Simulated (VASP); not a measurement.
# From one sheet to two: 1T-ZrS2 monolayer

Aim: relax 1T-ZrS2 monolayer, place its levels against the vacuum, then find how two sheets stack and bind.

Method: r2SCAN with rVV10; plane waves and PAW (Zr_sv, S), in the first sound run; inputs show where later runs differ, in VASP 6.6.1.

### 1. Starting point

The cell holds 3 atoms: 1 Zr and 2 S. Its edges and angles: a = 3.680 Å, b = 3.680 Å, c = 22.000 Å, α = 90.0°, β = 90.0°, γ = 120.0°. Vacuum lies along c.

### 2. Relaxing the monolayer

The sheet's cell relaxes in its plane with the atoms, while the vacuum is kept.

INCAR reads:

```
SYSTEM = ZrS2
PREC = Normal
ENCUT = 350
EDIFF = 1E-06
NELM = 120
ISMEAR = 0
SIGMA = 0.03
LREAL = .FALSE.
ALGO = Normal
METAGGA = R2SCAN
LUSE_VDW = .TRUE.
IVDW_NL = 2
BPARAM = 11.95
CPARAM = 0.0093
LASPH = .TRUE.
NBANDS = 18
LORBIT = 11
LWAVE = .FALSE.
LCHARG = .FALSE.
KPAR = 4
IBRION = 2
NSW = 50
ISIF = 3
EDIFFG = -0.015
POTIM = 0.4
IDIPOL = 3
LDIPOL = .TRUE.
DIPOL = 0.5 0.5 0.5
LATTICE_CONSTRAINTS = .TRUE. .TRUE. .FALSE.
```

POSCAR reads:

```
ZrS2
1.0
    3.6800000000      0.0000000000      0.0000000000
   -1.8400000000      3.1869734859      0.0000000000
    0.0000000000      0.0000000000     22.0000000000
Zr S
1 2
Direct
    0.0000000000      0.0000000000      0.5000000000
    0.3333333333      0.6666666667      0.4318181818
    0.6666666667      0.3333333333      0.5681818182
```

KPOINTS reads:

```
Automatic mesh
0
Gamma
9 9 1
0 0 0
```

Potentials, in the order of the species: Zr_sv and S (PBE family, release 64).

Launch:

```bash
$ mpirun -np 4 vasp_std
```

Output:

```text
[banner, memory and clock lines left out]
running    4 mpi-ranks, on    1 nodes
 distrk:  each k-point on    1 cores,    4 groups
 distr:  one band on    1 cores,    1 groups

 POSCAR found type information on POSCAR ZrS
 POSCAR found :  2 types and       3 ions
|                                                                             |
|               ----> ADVICE to this user running VASP <----                  |
|                                                                             |
|     You have switched on vdW-DFT.                                           |
|     This routine was written and supplied by Jiri Klimes. We recommend      |
|     that you carefully read and cite the following publications:            |
|       J. Klimes, D.R. Bowler, A. Michelides                                 |
|          J. Phys.: Cond Matt. 22 022201 (2010)                              |
|       J. Klimes, D.R. Bowler, A. Michelides                                 |
|          Phys. Rev. B. 83, 195131 (2011)                                    |
|     and references therein.                                                 |
|                                                                             |

|                                                                             |
|               ----> ADVICE to this user running VASP <----                  |
|                                                                             |
|     You enforced a specific xc type in the INCAR file but a different       |
|     [... a line on the potential file left out ...]
|     I HOPE YOU KNOW WHAT YOU ARE DOING!                                     |
|                                                                             |

 LDA part: xc-table for (None), standard interpolation
 POSCAR, INCAR and KPOINTS ok, starting setup
 FFT: planning ... GRIDC
 FFT: planning ... GRID_SOFT
 FFT: planning ... GRID
 WAVECAR not read
 entering main loop
       N       E                     dE             d eps       ncg     rms          rms(c)
Total rVV10 correction in eV:      0.6545794    24.9436239
Total rVV10 correction in eV:      0.6545794    24.9436239
Total rVV10 correction in eV:      0.6545794    24.9436239
Total rVV10 correction in eV:      0.6545794    24.9436239
DAV:   1     0.945723865727E+02    0.94572E+02   -0.92784E+03   576   0.755E+02
DAV:   2    -0.376139330282E+02   -0.13219E+03   -0.12885E+03   602   0.199E+02
DAV:   3    -0.532278905530E+02   -0.15614E+02   -0.15566E+02   802   0.571E+01
DAV:   4    -0.536344626922E+02   -0.40657E+00   -0.40500E+00   624   0.972E+00
DAV:   5    -0.536584576804E+02   -0.23995E-01   -0.23976E-01   736   0.170E+00    0.163E+01
Total rVV10 correction in eV:      0.6631721    24.9451308
Total rVV10 correction in eV:      0.6631721    24.9451308
Total rVV10 correction in eV:      0.6631721    24.9451308
Total rVV10 correction in eV:      0.6631721    24.9451308
DAV:   6    -0.433635506064E+02    0.10295E+02   -0.74259E+00   606   0.190E+01    0.781E+00
Total rVV10 correction in eV:      0.6664334    24.9449204
Total rVV10 correction in eV:      0.6664334    24.9449204
Total rVV10 correction in eV:      0.6664334    24.9449204
Total rVV10 correction in eV:      0.6664334    24.9449204
DAV:   7    -0.433550366354E+02    0.85140E-02   -0.72067E-01   598   0.552E+00    0.387E+00
Total rVV10 correction in eV:      0.6680645    24.9445306
Total rVV10 correction in eV:      0.6680645    24.9445306
Total rVV10 correction in eV:      0.6680645    24.9445306
Total rVV10 correction in eV:      0.6680645    24.9445306
DAV:   8    -0.433917563956E+02   -0.36720E-01   -0.15378E-01   640   0.226E+00    0.486E-01
Total rVV10 correction in eV:      0.6699132    24.9444510
Total rVV10 correction in eV:      0.6699132    24.9444510
Total rVV10 correction in eV:      0.6699132    24.9444510
Total rVV10 correction in eV:      0.6699132    24.9444510
DAV:   9    -0.433926135963E+02   -0.85720E-03   -0.20800E-02   548   0.855E-01    0.590E-01
Total rVV10 correction in eV:      0.6704859    24.9444945
Total rVV10 correction in eV:      0.6704859    24.9444945
Total rVV10 correction in eV:      0.6704859    24.9444945
Total rVV10 correction in eV:      0.6704859    24.9444945
DAV:  10    -0.433936241368E+02   -0.10105E-02   -0.12756E-03   708   0.227E-01    0.356E-01
Total rVV10 correction in eV:      0.6715695    24.9445528
Total rVV10 correction in eV:      0.6715695    24.9445528
Total rVV10 correction in eV:      0.6715695    24.9445528
Total rVV10 correction in eV:      0.6715695    24.9445528
DAV:  11    -0.433942868909E+02   -0.66275E-03   -0.10097E-03   528   0.239E-01    0.123E-01
Total rVV10 correction in eV:      0.6721122    24.9445450
Total rVV10 correction in eV:      0.6721122    24.9445450
Total rVV10 correction in eV:      0.6721122    24.9445450
Total rVV10 correction in eV:      0.6721122    24.9445450
DAV:  12    -0.433945463581E+02   -0.25947E-03   -0.18664E-04   586   0.930E-02    0.236E-02
Total rVV10 correction in eV:      0.6728435    24.9444094
Total rVV10 correction in eV:      0.6728435    24.9444094
Total rVV10 correction in eV:      0.6728435    24.9444094
Total rVV10 correction in eV:      0.6728435    24.9444094
DAV:  13    -0.433949642624E+02   -0.41790E-03   -0.20119E-04   526   0.779E-02    0.200E-02
Total rVV10 correction in eV:      0.6731777    24.9442871
Total rVV10 correction in eV:      0.6731777    24.9442871
Total rVV10 correction in eV:      0.6731777    24.9442871
Total rVV10 correction in eV:      0.6731777    24.9442871
DAV:  14    -0.433951600783E+02   -0.19582E-03   -0.43247E-05   574   0.431E-02    0.188E-02
Total rVV10 correction in eV:      0.6737560    24.9439595
Total rVV10 correction in eV:      0.6737560    24.9439595
Total rVV10 correction in eV:      0.6737560    24.9439595
Total rVV10 correction in eV:      0.6737560    24.9439595
DAV:  15    -0.433955999137E+02   -0.43984E-03   -0.12390E-04   586   0.698E-02    0.112E-02
Total rVV10 correction in eV:      0.6738203    24.9438428
Total rVV10 correction in eV:      0.6738203    24.9438428
Total rVV10 correction in eV:      0.6738203    24.9438428
Total rVV10 correction in eV:      0.6738203    24.9438428
DAV:  16    -0.433957339847E+02   -0.13407E-03   -0.15117E-05   594   0.246E-02    0.362E-03
Total rVV10 correction in eV:      0.6738160    24.9436833
Total rVV10 correction in eV:      0.6738160    24.9436833
Total rVV10 correction in eV:      0.6738160    24.9436833
Total rVV10 correction in eV:      0.6738160    24.9436833
DAV:  17    -0.433958829213E+02   -0.14894E-03   -0.23862E-05   568   0.308E-02    0.460E-03
Total rVV10 correction in eV:      0.6738070    24.9436612
[...]
Total rVV10 correction in eV:      0.6650357    24.9440893
Total rVV10 correction in eV:      0.6650357    24.9440893
DAV:   5    -0.434204614997E+02   -0.61124E-03   -0.59899E-04   736   0.150E-01    0.134E-01
Total rVV10 correction in eV:      0.6648383    24.9440653
Total rVV10 correction in eV:      0.6648383    24.9440653
Total rVV10 correction in eV:      0.6648383    24.9440653
Total rVV10 correction in eV:      0.6648383    24.9440653
DAV:   6    -0.434208660715E+02   -0.40457E-03   -0.13614E-03   720   0.192E-01    0.640E-02
Total rVV10 correction in eV:      0.6648644    24.9440389
Total rVV10 correction in eV:      0.6648644    24.9440389
Total rVV10 correction in eV:      0.6648644    24.9440389
Total rVV10 correction in eV:      0.6648644    24.9440389
DAV:   7    -0.434208813248E+02   -0.15253E-04   -0.53266E-05   506   0.530E-02    0.374E-02
Total rVV10 correction in eV:      0.6649084    24.9439988
Total rVV10 correction in eV:      0.6649084    24.9439988
Total rVV10 correction in eV:      0.6649084    24.9439988
Total rVV10 correction in eV:      0.6649084    24.9439988
DAV:   8    -0.434209132347E+02   -0.31910E-04   -0.79839E-06   608   0.194E-02    0.224E-02
Total rVV10 correction in eV:      0.6649822    24.9439382
Total rVV10 correction in eV:      0.6649822    24.9439382
Total rVV10 correction in eV:      0.6649822    24.9439382
Total rVV10 correction in eV:      0.6649822    24.9439382
DAV:   9    -0.434209613032E+02   -0.48069E-04   -0.51763E-06   588   0.157E-02    0.559E-03
Total rVV10 correction in eV:      0.6650791    24.9438491
Total rVV10 correction in eV:      0.6650791    24.9438491
Total rVV10 correction in eV:      0.6650791    24.9438491
Total rVV10 correction in eV:      0.6650791    24.9438491
DAV:  10    -0.434210211133E+02   -0.59810E-04   -0.97080E-06   598   0.259E-02    0.615E-03
Total rVV10 correction in eV:      0.6651614    24.9437593
Total rVV10 correction in eV:      0.6651614    24.9437593
Total rVV10 correction in eV:      0.6651614    24.9437593
Total rVV10 correction in eV:      0.6651614    24.9437593
DAV:  11    -0.434210830997E+02   -0.61986E-04   -0.50843E-06   570   0.139E-02    0.409E-03
Total rVV10 correction in eV:      0.6651954    24.9436990
Total rVV10 correction in eV:      0.6651954    24.9436990
Total rVV10 correction in eV:      0.6651954    24.9436990
Total rVV10 correction in eV:      0.6651954    24.9436990
DAV:  12    -0.434211337738E+02   -0.50674E-04   -0.30962E-06   534   0.113E-02    0.110E-03
Total rVV10 correction in eV:      0.6651999    24.9436724
Total rVV10 correction in eV:      0.6651999    24.9436724
Total rVV10 correction in eV:      0.6651999    24.9436724
Total rVV10 correction in eV:      0.6651999    24.9436724
DAV:  13    -0.434211536025E+02   -0.19829E-04   -0.94859E-07   496   0.708E-03    0.628E-04
Total rVV10 correction in eV:      0.6651969    24.9436532
Total rVV10 correction in eV:      0.6651969    24.9436532
Total rVV10 correction in eV:      0.6651969    24.9436532
Total rVV10 correction in eV:      0.6651969    24.9436532
DAV:  14    -0.434211627946E+02   -0.91920E-05   -0.59165E-07   490   0.420E-03    0.234E-04
Total rVV10 correction in eV:      0.6651934    24.9436470
Total rVV10 correction in eV:      0.6651934    24.9436470
Total rVV10 correction in eV:      0.6651934    24.9436470
Total rVV10 correction in eV:      0.6651934    24.9436470
DAV:  15    -0.434211644204E+02   -0.16258E-05   -0.14337E-07   462   0.306E-03    0.310E-04
Total rVV10 correction in eV:      0.6651933    24.9436455
Total rVV10 correction in eV:      0.6651933    24.9436455
Total rVV10 correction in eV:      0.6651933    24.9436455
Total rVV10 correction in eV:      0.6651933    24.9436455
DAV:  16    -0.434211640472E+02    0.37323E-06   -0.56572E-08   356   0.238E-03
Total rVV10 correction in eV:      0.6651924    24.9436452
Total rVV10 correction in eV:      0.6651924    24.9436452
Total rVV10 correction in eV:      0.6651924    24.9436452
Total rVV10 correction in eV:      0.6651924    24.9436452
Total rVV10 correction in eV:      0.6651924    24.9436452
Total rVV10 correction in eV:      0.6651924    24.9436452
Total rVV10 correction in eV:      0.6651924    24.9436452
Total rVV10 correction in eV:      0.6651924    24.9436452
   2 F= -.43421164E+02 E0= -.43421164E+02  d E =-.252421E-01
[...]
3 F= -.43423706E+02 E0= -.43423706E+02  d E =-.277841E-01
[...]
4 F= -.43430337E+02 E0= -.43430337E+02  d E =-.663061E-02
 trial-energy change:   -0.006631  1 .order   -0.006633   -0.007875   -0.005392
 step:   3.0282(harm=  3.0282)  dis= 0.03634  next Energy=   -43.436196 (dE=-0.125E-01)
 bond charge predicted
       N       E                     dE             d eps       ncg     rms          rms(c)
Total rVV10 correction in eV:      0.6687125    24.9436737
Total rVV10 correction in eV:      0.6687125    24.9436737
Total rVV10 correction in eV:      0.6687125    24.9436737
Total rVV10 correction in eV:      0.6687125    24.9436737
DAV:   1    -0.434439184052E+02   -0.13582E-01   -0.20564E+00   448   0.101E+01    0.118E+00
Total rVV10 correction in eV:      0.6706219    24.9440886
Total rVV10 correction in eV:      0.6706219    24.9440886
Total rVV10 correction in eV:      0.6706219    24.9440886
Total rVV10 correction in eV:      0.6706219    24.9440886
DAV:   2    -0.434407279835E+02    0.31904E-02   -0.12309E-01   544   0.261E+00    0.649E-01
Total rVV10 correction in eV:      0.6712526    24.9438648
Total rVV10 correction in eV:      0.6712526    24.9438648
Total rVV10 correction in eV:      0.6712526    24.9438648
Total rVV10 correction in eV:      0.6712526    24.9438648
DAV:   3    -0.434370783529E+02    0.36496E-02   -0.51643E-03   498   0.591E-01    0.370E-01
Total rVV10 correction in eV:      0.6718934    24.9437841
Total rVV10 correction in eV:      0.6718934    24.9437841
Total rVV10 correction in eV:      0.6718934    24.9437841
Total rVV10 correction in eV:      0.6718934    24.9437841
DAV:   4    -0.434359948455E+02    0.10835E-02   -0.56107E-03   648   0.447E-01    0.173E-01
Total rVV10 correction in eV:      0.6719875    24.9437467
Total rVV10 correction in eV:      0.6719875    24.9437467
Total rVV10 correction in eV:      0.6719875    24.9437467
Total rVV10 correction in eV:      0.6719875    24.9437467
DAV:   5    -0.434362181290E+02   -0.22328E-03   -0.27219E-04   548   0.103E-01    0.917E-02
Total rVV10 correction in eV:      0.6722261    24.9437379
Total rVV10 correction in eV:      0.6722261    24.9437379
Total rVV10 correction in eV:      0.6722261    24.9437379
Total rVV10 correction in eV:      0.6722261    24.9437379
DAV:   6    -0.434362584452E+02   -0.40316E-04   -0.66032E-04   694   0.134E-01    0.121E-02
Total rVV10 correction in eV:      0.6722343    24.9437264
Total rVV10 correction in eV:      0.6722343    24.9437264
Total rVV10 correction in eV:      0.6722343    24.9437264
Total rVV10 correction in eV:      0.6722343    24.9437264
DAV:   7    -0.434362816667E+02   -0.23221E-04   -0.21835E-05   452   0.373E-02    0.887E-03
Total rVV10 correction in eV:      0.6722328    24.9437296
Total rVV10 correction in eV:      0.6722328    24.9437296
Total rVV10 correction in eV:      0.6722328    24.9437296
Total rVV10 correction in eV:      0.6722328    24.9437296
DAV:   8    -0.434362815941E+02    0.72626E-07   -0.14680E-06   416   0.999E-03
Total rVV10 correction in eV:      0.6722135    24.9436510
Total rVV10 correction in eV:      0.6722135    24.9436510
Total rVV10 correction in eV:      0.6722135    24.9436510
Total rVV10 correction in eV:      0.6722135    24.9436510
Total rVV10 correction in eV:      0.6722294    24.9437284
Total rVV10 correction in eV:      0.6722294    24.9437284
Total rVV10 correction in eV:      0.6722294    24.9437284
Total rVV10 correction in eV:      0.6722294    24.9437284
   5 F= -.43436282E+02 E0= -.43436282E+02  d E =-.125756E-01
 curvature:  -1.69 expect dE=-0.317E-04 dE for cont linesearch -0.436E-05
 trial: gam=-0.02881 g(F)=  0.953E-07 g(S)=  0.186E-04 ort = 0.154E-03 (trialstep = 0.137E+01)
 search vector abs. value=  0.175E-04
 reached required accuracy - stopping structural energy minimisation
```

Run time: 8.6 min. Hardware: 4 MPI ranks of Intel Xeon Platinum 8259CL at 2.50GHz (Skylake/Cascade Lake), shared host; peak memory 1.4 GiB.

The logs omit lines about the potential files and the build; timing stands in the text.

From OUTCAR (step 2):

```text
ion  position               nearest neighbor table
   1  0.000  0.000  0.500-   2 2.60   3 2.60   2 2.60   3 2.60   3 2.60   2 2.60
   2  0.333  0.667  0.432-   1 2.60   1 2.60   1 2.60
   3  0.667  0.333  0.568-   1 2.60   1 2.60   1 2.60

  LATTYP: Found a hexagonal cell.
 ALAT       =     3.6800000000
 C/A-ratio  =     5.9782608696

 Subroutine GETGRP returns: Found 12 space group operations
 (whereof 12 operations were pure point group operations)

The static configuration has the point symmetry D_3d.

 Found     12 irreducible k-points:

   k-points           NKPTS =     12   k-points in BZ     NKDIM =     12   number of bands    NBANDS=     18

   dimension x,y,z NGX =    18 NGY =   18 NGZ =  108
   dimension x,y,z NGXF=    36 NGYF=   36 NGZF=  216

   ENCUT  =  350.0 eV  25.72 Ry    5.07 a.u.   5.61  5.61 33.56*2*pi/ulx,y,z

   NELECT =      24.0000    total number of electrons

 k-points in reciprocal lattice and weights: Automatic mesh
   0.00000000  0.00000000  0.00000000       0.012
   0.11111111  0.00000000  0.00000000       0.074
   0.22222222 -0.00000000  0.00000000       0.074
   0.33333333 -0.00000000  0.00000000       0.074
   0.44444444 -0.00000000  0.00000000       0.074
   0.11111111  0.11111111  0.00000000       0.074
   0.22222222  0.11111111  0.00000000       0.148
   0.33333333  0.11111111  0.00000000       0.148
   0.44444444  0.11111111  0.00000000       0.074
   0.22222222  0.22222222  0.00000000       0.074
   0.33333333  0.22222222  0.00000000       0.148
   0.33333333  0.33333333  0.00000000       0.025

 dipolmoment           0.000000      0.000000      0.000000 electrons x Angstroem

 average (electrostatic) potential at core
       1 -92.8886       2 -96.8607       3 -96.8607

 E-fermi :  -3.7176

 k-point     1 :       0.0000    0.0000    0.0000
  band No.  band energies     occupation
    ...
      8      -6.5722      2.00000
      9      -6.5722      2.00000
     10      -4.6580      2.00000
     11      -3.8461      2.00000
     12      -3.8461      2.00000
     13      -1.8223      0.00000
     14      -1.8223      0.00000
     15      -0.7960      0.00000
     16       1.8024      0.00000
     17       1.8024      0.00000
    ...

 k-point     2 :       0.1111    0.0000    0.0000
  band No.  band energies     occupation
    ...
      8      -6.8025      2.00000
      9      -6.4987      2.00000
     10      -4.5886      2.00000
     11      -4.3863      2.00000
     12      -4.1559      2.00000
     13      -1.7420      0.00000
     14      -1.4242      0.00000
     15      -0.6415      0.00000
     16       1.3025      0.00000
     17       1.7151      0.00000
    ...

 k-point     3 :       0.2222   -0.0000    0.0000
  band No.  band energies     occupation
    ...
      8      -6.9521      2.00000
      9      -6.3485      2.00000
     10      -5.8384      2.00000
     11      -4.6126      2.00000
     12      -4.2149      2.00000
     13      -1.8992      0.00000
     14      -0.7613      0.00000
     15      -0.2819      0.00000
     16       1.0725      0.00000
     17       1.6698      0.00000
    ...

  Total        0.0269213      0.0269213     -0.0974326      0.0000000      0.0000000     -0.0000000
  in kB        0.1677231      0.1677231     -0.6070183      0.0000000      0.0000000     -0.0000000
  external PRESSURE =      -0.0905240 kB  Pullay stress =       0.0000000 kB

  energy-cutoff  :      350.00
  volume of cell :      257.17
      direct lattice vectors                 reciprocal lattice vectors
     3.673921640  0.000000000  0.000000000     0.272188712  0.157148226  0.000000000
    -1.836960820  3.181709472  0.000000000     0.000000000  0.314296453  0.000000000
     0.000000000  0.000000000 22.000000000     0.000000000  0.000000000  0.045454545

 POSITION                                       TOTAL-FORCE (eV/Angst)
 -----------------------------------------------------------------------------------
      0.00000      0.00000     11.00000        -0.000000      0.000000      0.000000
     -0.00000      2.12114      9.55642        -0.000000      0.000000     -0.001111
      1.83696      1.06057     12.44358         0.000000      0.000000      0.001111
 -----------------------------------------------------------------------------------
    total drift:                               -0.000000      0.000000      0.000000

  FREE ENERGIE OF THE ION-ELECTRON SYSTEM (eV)
  ---------------------------------------------------
  free  energy   TOTEN  =       -43.4362815941 eV

  energy  without entropy=      -43.4362815941  energy(sigma->0) =      -43.43628159

 reached required accuracy - stopping structural energy minimisation

 vacuum level on the upper side and lower side of the slab         2.969         2.969

 total charge
# of ion       s       p       d       tot
------------------------------------------
    1        2.165   6.025   1.372   9.563
    2        1.332   2.444   0.000   3.776
    3        1.332   2.444   0.000   3.776
--------------------------------------------------
tot          4.829  10.914   1.372  17.115

[... 3 further parts left out ...]
```

The gap is read on the k-mesh alone, so it is an upper bound where the band edges lie off the mesh. The PAW data sets were made with PBE, which is usual practice but a small mismatch for other functionals. The run keeps the 12 symmetry operations of its start, so it cannot find a distortion of lower symmetry.

(Part 1 of 9 ends here.)

[Lines on the potential files, build, host, timing and source positions are cut from VASP's logs without a mark.]

[Logs are printed without paths, hosts, clocks, repeated set-up lines and the standing remarks that a program may print on its own settings, such as how far it seeks lower states.]

[Hosts, paths, dates, database ids (printed as entryN), source tags and the programs' standing remarks are cut or masked in the printed files.]

[Runs that stopped without an error message from VASP are left out.]

[In band tables of VASP the shares of atoms and orbitals are scaled to a sum of 1 inside the atoms' spheres.]
